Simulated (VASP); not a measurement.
All values below come from LDA (Ceperley-Alder, Perdew-Zunger), VASP's LDA PAW potentials (set 64) (plane waves; VASP).

A VASP calculation is set up with these files.

File KPOINTS:
```
Automatic mesh
0
G
 13 13 13
0 0 0
```

**INCAR**
```
SYSTEM = Cr
PREC = Accurate
ENCUT = 500
EDIFF = 1E-6
NELM = 100
ALGO = Normal
LREAL = .FALSE.
LASPH = .TRUE.
ISMEAR = 1
SIGMA = 0.1
LMAXMIX = 4
LWAVE = .FALSE.
LCHARG = .FALSE.
IBRION = 2
ISIF = 3
NSW = 40
EDIFFG = -0.02
PSTRESS = 300
```

POSCAR:
```
Cr
1
    2.7343748279     0.0000000000     0.0000000000
    0.0000000000     2.7343748279     0.0000000000
    0.0000000000     0.0000000000     2.7343748279
Cr
2
Direct
  0.0000000000   0.0000000000   0.0000000000
  0.5000000000   0.5000000000   0.5000000000
```

POTCAR, in this order: Cr_pv (LDA.64 set). Program: vasp_std.

Output of the run:

### OUTCAR
```
 ion  position               nearest neighbor table
   1  0.000  0.000  0.000-   2 2.37   2 2.37   2 2.37   2 2.37   2 2.37   2 2.37   2 2.37   2 2.37
  LATTYP: Found a simple cubic cell.
 ALAT       =     2.7343748279
 Subroutine PRICEL returns following result:
  LATTYP: Found a body centered cubic cell.
 ALAT       =     2.7343748279
 Subroutine GETGRP returns: Found 48 space group operations
The static configuration has the point symmetry O_h .
The dynamic configuration has the point symmetry O_h .
 Subroutine INISYM returns: Found 48 space group operations
 Subroutine IBZKPT returns following result:
 Found     84 irreducible k-points:

 Following reciprocal coordinates:
            Coordinates               Weight
  0.000000  0.000000  0.000000      1.000000
  0.076923  0.000000  0.000000      6.000000
  0.153846  0.000000  0.000000      6.000000
  0.230769  0.000000  0.000000      6.000000
  0.307692  0.000000  0.000000      6.000000
  0.384615  0.000000  0.000000      6.000000
  0.461538  0.000000  0.000000      6.000000
  0.076923  0.076923  0.000000     12.000000
  0.153846  0.076923  0.000000     24.000000
...
```

OSZICAR:
```
       N       E                     dE             d eps       ncg     rms          rms(c)
DAV:   1     0.224546473493E+03    0.22455E+03   -0.13930E+04  2688   0.184E+03
DAV:   2    -0.160430805113E+02   -0.24059E+03   -0.23884E+03  2808   0.498E+02
DAV:   3    -0.241592988873E+02   -0.81162E+01   -0.79418E+01  3456   0.104E+02
DAV:   4    -0.242898462673E+02   -0.13055E+00   -0.13045E+00  3392   0.127E+01
DAV:   5    -0.242925462542E+02   -0.27000E-02   -0.27000E-02  3696   0.136E+00    0.177E+01
DAV:   6    -0.212650222851E+02    0.30275E+01   -0.15661E+01  2800   0.497E+01    0.192E+00
DAV:   7    -0.212087169078E+02    0.56305E-01   -0.18239E-01  2848   0.475E+00    0.107E+00
DAV:   8    -0.211796111916E+02    0.29106E-01   -0.26573E-02  3232   0.252E+00    0.167E-01
DAV:   9    -0.211793918296E+02    0.21936E-03   -0.24315E-03  3160   0.527E-01    0.722E-02
DAV:  10    -0.211794514757E+02   -0.59646E-04   -0.19034E-04  3832   0.141E-01    0.362E-02
DAV:  11    -0.211794307263E+02    0.20749E-04   -0.13390E-04  2816   0.150E-01    0.716E-03
DAV:  12    -0.211794308636E+02   -0.13723E-06   -0.13151E-06  2000   0.129E-02
   1 F= -.17351317E+02 E0= -.17351459E+02  d E =-.173513E+02
       N       E                     dE             d eps       ncg     rms          rms(c)
DAV:   1    -0.236480826775E+02   -0.24687E+01   -0.68896E+01  2712   0.127E+02    0.163E+01
DAV:   2    -0.208168405827E+02    0.28312E+01   -0.13519E+01  2800   0.489E+01    0.299E+00
DAV:   3    -0.207411527962E+02    0.75688E-01   -0.29439E-01  2800   0.542E+00    0.197E+00
DAV:   4    -0.207116699899E+02    0.29483E-01   -0.58047E-02  2688   0.333E+00    0.326E-01
DAV:   5    -0.207108591318E+02    0.81086E-03   -0.10107E-02  3104   0.117E+00    0.117E-01
DAV:   6    -0.207108685564E+02   -0.94246E-05   -0.52421E-04  3936   0.251E-01    0.882E-02
DAV:   7    -0.207107858496E+02    0.82707E-04   -0.47579E-04  2784   0.303E-01    0.231E-02
DAV:   8    -0.207107853798E+02    0.46981E-06   -0.50252E-06  2808   0.229E-02
   2 F= -.17230725E+02 E0= -.17230957E+02  d E =0.120592E+00
       N       E                     dE             d eps       ncg     rms          rms(c)
DAV:   1    -0.228202907896E+02   -0.21095E+01   -0.42186E+01  2776   0.106E+02    0.105E+01
DAV:   2    -0.211572078217E+02    0.16631E+01   -0.94239E+00  2856   0.359E+01    0.155E+00
DAV:   3    -0.211217513623E+02    0.35456E-01   -0.71827E-02  2864   0.278E+00    0.913E-01
DAV:   4    -0.211056413066E+02    0.16110E-01   -0.26835E-02  2880   0.196E+00    0.153E-01
DAV:   5    -0.211054391727E+02    0.20213E-03   -0.14140E-03  3760   0.464E-01    0.112E-01
DAV:   6    -0.211054687175E+02   -0.29545E-04   -0.14437E-04  3512   0.154E-01    0.784E-02
DAV:   7    -0.211053791583E+02    0.89559E-04   -0.41032E-05  2784   0.102E-01    0.896E-03
DAV:   8    -0.211053792288E+02   -0.70415E-07   -0.80261E-07  1496   0.103E-02
   3 F= -.17367322E+02 E0= -.17367522E+02  d E =-.160047E-01
       N       E                     dE             d eps       ncg     rms          rms(c)
DAV:   1    -0.211011844649E+02    0.41947E-02   -0.13310E-02  2760   0.181E+00    0.205E-01
DAV:   2    -0.211006226166E+02    0.56185E-03   -0.32679E-03  2808   0.690E-01    0.325E-02
DAV:   3    -0.211006115355E+02    0.11081E-04   -0.28683E-05  2816   0.663E-02    0.197E-02
DAV:   4    -0.211006061905E+02    0.53450E-05   -0.10125E-05  2800   0.399E-02    0.364E-03
DAV:   5    -0.211006060773E+02    0.11319E-06   -0.20613E-06  1456   0.195E-02
   4 F= -.17367353E+02 E0= -.17367557E+02  d E =-.160361E-01
```

File OUTCAR:
```
------------------------ aborting loop because EDIFF is reached ----------------------------------------
  FORCE on cell =-STRESS in cart. coord.  units (eV):
  Direction    XX          YY          ZZ          XY          YZ          ZX
  --------------------------------------------------------------------------------------
  Total        3.7577032      3.7577032      3.7577032      0.0000000      0.0000000     -0.0000000
  in kB      301.9648141    301.9648141    301.9648141      0.0000000      0.0000000     -0.0000000
  external PRESSURE =       1.9648141 kB  Pullay stress =     300.0000000 kB
  volume of cell :       19.94
      direct lattice vectors                 reciprocal lattice vectors
     2.711599660 -0.000000000  0.000000000     0.368786003  0.000000000 -0.000000000
    -0.000000000  2.711599660 -0.000000000     0.000000000  0.368786003 -0.000000000
     0.000000000  0.000000000  2.711599660    -0.000000000  0.000000000  0.368786003
 POSITION                                       TOTAL-FORCE (eV/Angst)
 -----------------------------------------------------------------------------------
      0.00000      0.00000      0.00000        -0.000000      0.000000      0.000000
      1.35580      1.35580      1.35580         0.000000     -0.000000     -0.000000
 -----------------------------------------------------------------------------------
    total drift:                               -0.000000      0.000000      0.000000
  FREE ENERGIE OF THE ION-ELECTRON SYSTEM (eV)
  ---------------------------------------------------
  free  energy   TOTEN  =       -21.1006060773 eV

  energy  without entropy=      -21.1012177243  energy(sigma->0) =      -21.10080996
  enthalpy is  TOTEN    =       -17.3673534033 eV   P V=        3.7332526740

 reached required accuracy - stopping structural energy minimisation
```
(Selected blocks of OUTCAR.)

**CONTCAR**
```
Cr
   1.00000000000000
     2.7115996603552603   -0.0000000000000000    0.0000000000000000
    -0.0000000000000000    2.7115996603552603   -0.0000000000000000
     0.0000000000000000    0.0000000000000000    2.7115996603552603
  Cr
     2
Direct
     0.0000000000000000    0.0000000000000000    0.0000000000000000
     0.5000000000000000    0.5000000000000000    0.5000000000000000
```

Energy and stress use the plane-wave basis of the starting cell.

The crystal is non-magnetic bcc Cr in the two-atom cubic cell. This run relaxes it under an external pressure of 30 GPa. Symmetry was kept, so distortions that lower it aren't found. The run is not spin-polarised, so no magnetic state was tried.
